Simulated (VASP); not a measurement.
Wanted: the native input for a VASP 6.6.1 run.

```yaml
Task: single point
Functional: PBE
Potentials_or_basis: VASP PAW PBE potentials, release 64 (C, Sr_sv, B)
Cutoff: 520 eV
k_mesh: 3 × 5 × 2
Occupations: fermi-dirac, width 0.1 eV
Spin: no spin polarisation
Dipole_correction: no
Further_INCAR_settings: ALGO = Fast; EDIFF = 1e-06; NBANDS = 32
```

The structure of Sr2B3C4 (a cell with a defect) lies in POSCAR:

```
Sr2B3C4
1.0
   -1.7944140000      1.7762470000      4.7780720000
    3.4931290000      0.0321390000     -0.0463020000
    0.0642780000      7.0780770000      0.0330280000
C Sr B
4 2 3
Direct
    0.7601160512      0.4304383376      0.3063138882
    0.7103501058      0.3653392013      0.8373193904
    0.2779186937      0.6466304547      0.1478670969
    0.2672823692      0.6922776128      0.7107131476
    0.9791639505      0.9909351871      0.0060683579
    1.0035629505      0.0557033939      0.4870759485
    0.5140550680      0.2542878319      0.6177760811
    0.4919221197      0.2228753775      0.1254471828
    0.4607136763      0.7368933365      0.9125141899
```

The cell was built by a generator and needn't be a form met in nature.

One way to write it, as run:

INCAR

```
ALGO = Fast
EDIFF = 1E-6
ENCUT = 520
GGA = PE
ISIF = 2
ISMEAR = -1
LASPH = True
LCHARG = False
LREAL = False
LWAVE = False
NBANDS = 32
NELM = 60
PREC = Accurate
SIGMA = 0.1
```

KPOINTS

```
k-points
0
Gamma
  3 5 2
```

Potentials or basis: VASP PAW PBE potentials, release 64 (C, Sr_sv, B).

Command:

```bash
$ cat potpaw_PBE.64/C/POTCAR potpaw_PBE.64/Sr_sv/POTCAR potpaw_PBE.64/B/POTCAR > POTCAR
$ mpirun -np 1 vasp_std > vasp.out
```

Results of the run:

```
Pressure               : -17.5 GPa
Largest force          : 4.313 eV/Å
Band gap on the k mesh : none (metal or under the smearing width)
```

Caveat: the k mesh is coarse (spacing up to 0.48 Å⁻¹), so the values aren't converged; so large a pressure means that the cell lies far from this level's equilibrium, or that cutoff or potentials fall short.

It took 3 min on 1 thread of AMD EPYC 7R43 64-Core Processor (Zen 3) (shared host), peak memory 0.21 GiB.
